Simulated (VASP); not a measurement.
Computed with PBE GGA, VASP's PBE PAW potentials (set 64) (plane waves; VASP).

Input for VASP

File POSCAR:
```
YN
1
    0.0000000000     2.4400000000     2.4400000000
    2.4400000000     0.0000000000     2.4400000000
    2.4400000000     2.4400000000     0.0000000000
Y N
1 1
Direct
  0.0000000000   0.0000000000   0.0000000000
  0.5000000000   0.5000000000   0.5000000000
```

### INCAR
```
LMAXMIX = 4
PREC = Accurate
ENCUT = 520
LCHARG = .False.
SIGMA = 0.05   ! width (eV)
ALGO = Normal   ! blocked Davidson
NELM = 100
EDIFF = 1E-6   ! SCF stop (eV)
ISIF = 2
GGA = PE   ! PBE
SYSTEM = YN
ADDGRID = .True.
LREAL = .False.
ISMEAR = 0
LWAVE = .False.
LASPH = .True.
```

**KPOINTS**
```
Automatic mesh
0
Gamma
8 8 8
0 0 0
```

POTCAR, in this order: Y_sv N (PBE.64 set). Program: vasp_std.

The run wrote:

OSZICAR:
```
       N       E                     dE             d eps       ncg     rms          rms(c)
DAV:   1     0.579444401601E+02    0.57944E+02   -0.88851E+03   704   0.135E+03
DAV:   2    -0.184311992351E+02   -0.76376E+02   -0.69586E+02   888   0.260E+02
DAV:   3    -0.218010626815E+02   -0.33699E+01   -0.33470E+01   900   0.488E+01
DAV:   4    -0.219181393449E+02   -0.11708E+00   -0.11704E+00   900   0.900E+00
DAV:   5    -0.219204655519E+02   -0.23262E-02   -0.23261E-02   896   0.104E+00    0.317E+01
DAV:   6    -0.184037837285E+02    0.35167E+01   -0.17960E+01   812   0.309E+01    0.327E+01
DAV:   7    -0.182432934071E+02    0.16049E+00   -0.13180E+00   868   0.876E+00    0.242E+01
DAV:   8    -0.182350047120E+02    0.82887E-02   -0.27406E-01   848   0.497E+00    0.883E+00
DAV:   9    -0.182232518435E+02    0.11753E-01   -0.43204E-02   832   0.180E+00    0.699E-01
DAV:  10    -0.182234011777E+02   -0.14933E-03   -0.73351E-04   888   0.277E-01    0.615E-01
DAV:  11    -0.182236104741E+02   -0.20930E-03   -0.83466E-04   788   0.321E-01    0.104E-01
DAV:  12    -0.182235999916E+02    0.10483E-04   -0.79385E-05   832   0.809E-02    0.121E-01
DAV:  13    -0.182235994663E+02    0.52530E-06   -0.27259E-06   768   0.169E-02
   1 F= -.18223599E+02 E0= -.18223592E+02  d E =-.149029E-04
```

OUTCAR:
```
------------------------ aborting loop because EDIFF is reached ----------------------------------------
  FORCE on cell =-STRESS in cart. coord.  units (eV):
  Direction    XX          YY          ZZ          XY          YZ          ZX
  --------------------------------------------------------------------------------------
  Total        0.4496778      0.4496778      0.4496778      0.0000000     -0.0000000      0.0000000
  in kB       24.7977660     24.7977660     24.7977660      0.0000000     -0.0000000      0.0000000
  external PRESSURE =      24.7977660 kB  Pullay stress =       0.0000000 kB
  volume of cell :       29.05
      direct lattice vectors                 reciprocal lattice vectors
     0.000000000  2.440000000  2.440000000    -0.204918033  0.204918033  0.204918033
     2.440000000  0.000000000  2.440000000     0.204918033 -0.204918033  0.204918033
     2.440000000  2.440000000  0.000000000     0.204918033  0.204918033 -0.204918033
 POSITION                                       TOTAL-FORCE (eV/Angst)
 -----------------------------------------------------------------------------------
      0.00000      0.00000      0.00000        -0.000000      0.000000     -0.000000
      2.44000      2.44000      2.44000         0.000000     -0.000000      0.000000
 -----------------------------------------------------------------------------------
    total drift:                                0.000000      0.000000      0.000000
  FREE ENERGIE OF THE ION-ELECTRON SYSTEM (eV)
  ---------------------------------------------------
  free  energy   TOTEN  =       -18.2235994663 eV

  energy  without entropy=      -18.2235845634  energy(sigma->0) =      -18.22359201
```
(Selected blocks of OUTCAR.)

OUTCAR:
```
 val. band max:        4.1892969084   @ k =   0.0000   0.0000   0.0000

 cond. band min:       4.3653445439   @ k =   0.5000   0.5000   0.0000


 Fermi energy:         4.2773205185

 k-point     1 :       0.0000    0.0000    0.0000
  band No.  band energies     occupation
      1     -36.6220      2.00000
      2     -16.2606      2.00000
      3     -16.2606      2.00000
      4     -16.2606      2.00000
      5      -8.7389      2.00000
      6       4.1893      1.98721
      7       4.1893      1.98721
      8       4.1893      1.98721
      9       7.3356      0.00000
     10       7.3356      0.00000
     11       7.3356      0.00000
     12       8.3909      0.00000

 k-point     2 :       0.1250    0.0000    0.0000
  band No.  band energies     occupation
      1     -36.6043      2.00000
      2     -16.4526      2.00000
      3     -16.2732      2.00000
      4     -16.2732      2.00000
      5      -8.4690      2.00000
      6       3.2802      2.00000
      7       3.6866      2.00000
      8       3.6866      2.00000
      9       7.4484      0.00000
     10       7.7126      0.00000
     11       7.7126      0.00000
     12       9.2476      0.00000

 k-point     3 :       0.2500    0.0000    0.0000
  band No.  band energies     occupation
      1     -36.5613      2.00000
      2     -16.8765      2.00000
      3     -16.3035      2.00000
      4     -16.3035      2.00000
      5      -7.8386      2.00000
      6       1.7503      2.00000
      7       2.8110      2.00000
      8       2.8110      2.00000
      9       7.8675      0.00000
     10       8.6818      0.00000
     11       8.6818      0.00000
     12      10.7850      0.00000

 k-point     4 :       0.3750    0.0000    0.0000
  band No.  band energies     occupation
      1     -36.5178      2.00000
      2     -17.2578      2.00000
      3     -16.3333      2.00000
      4     -16.3333      2.00000
      5      -7.2138      2.00000
      6       0.5502      2.00000
...
```

The compound is YN in the rock salt structure. The cell was not relaxed at this level. The run is one of a series of settings (ADDGRID = .TRUE. against the base run), some of them coarse on purpose.
